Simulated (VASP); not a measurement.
Computed with PBE GGA, VASP's PBE PAW potentials (set 64) (plane waves; VASP).

VASP input:

**POSCAR**
```
Ni3Al
1
    3.5083283724     0.0000000000     0.0000000000
    0.0000000000     3.5083283724     0.0000000000
    0.0000000000     0.0000000000     3.5083283724
Al Ni
1 3
Direct
  0.0000000000   0.0000000000   0.0000000000
  0.0000000000   0.5000000000   0.5000000000
  0.5000000000   0.0000000000   0.5000000000
  0.5000000000   0.5000000000   0.0000000000
```

KPOINTS:
```
Automatic mesh
0
Gamma
9 9 9
0 0 0
```

### INCAR
```
ALGO  =  Normal
EDIFF  =  1E-6
EDIFFG  =  -0.02
ENCUT  =  500
GGA  =  PE
IBRION  =  2
ISIF  =  3
ISMEAR  =  1
ISPIN  =  2
LASPH  =  .True.
LCHARG  =  .False.
LMAXMIX  =  4
LORBIT  =  10
LREAL  =  .False.
LWAVE  =  .False.
MAGMOM  =  -0.0 3*0.3
NELM  =  100
NSW  =  40
PREC  =  Accurate
PSTRESS  =  200
SIGMA  =  0.1
SYSTEM  =  Ni3Al
```

POTCAR, in this order: Al Ni (PBE.64 set). Program: vasp_std.

Energy and stress use the plane-wave basis of the starting cell.

Estimate the energy per atom (σ→0), cell moment, volume per atom, band gap (on the k-mesh).

```
Quantity                                                     Value
------------------------  ----------------------------------------
energy per atom (σ→0)                       -522.4 kJ/mol of atoms
cell moment                                                0.01 μB
band gap (on the k-mesh)  none (metal, semimetal or under 0.01 eV)
volume per atom                                      10.36 Å³/atom
```

OSZICAR:
```
...
       N       E                     dE             d eps       ncg     rms          rms(c)
DAV:   1    -0.216643061046E+02    0.92310E-02   -0.65345E-02  2824   0.417E+00    0.672E-01
DAV:   2    -0.216640271178E+02    0.27899E-03   -0.81767E-02  3088   0.476E+00    0.562E-01
DAV:   3    -0.216587379798E+02    0.52891E-02   -0.23829E-02  3080   0.263E+00    0.939E-02
DAV:   4    -0.216586227668E+02    0.11521E-03   -0.44362E-04  2900   0.194E-01    0.253E-02
DAV:   5    -0.216586155580E+02    0.72089E-05   -0.24660E-05  3448   0.655E-02    0.105E-02
DAV:   6    -0.216586156935E+02   -0.13548E-06   -0.34850E-06  2448   0.233E-02
   4 F= -.16486262E+02 E0= -.16486429E+02  d E =-.447748E-01  mag=     0.0082
```

The compound is Ni3Al in the L1_2 structure. This run relaxes it under an external pressure of 20 GPa. F and E0 in the last OSZICAR line include the pV term of that pressure; the energy per atom in the table doesn't. Symmetry was kept, so distortions that lower it aren't found.
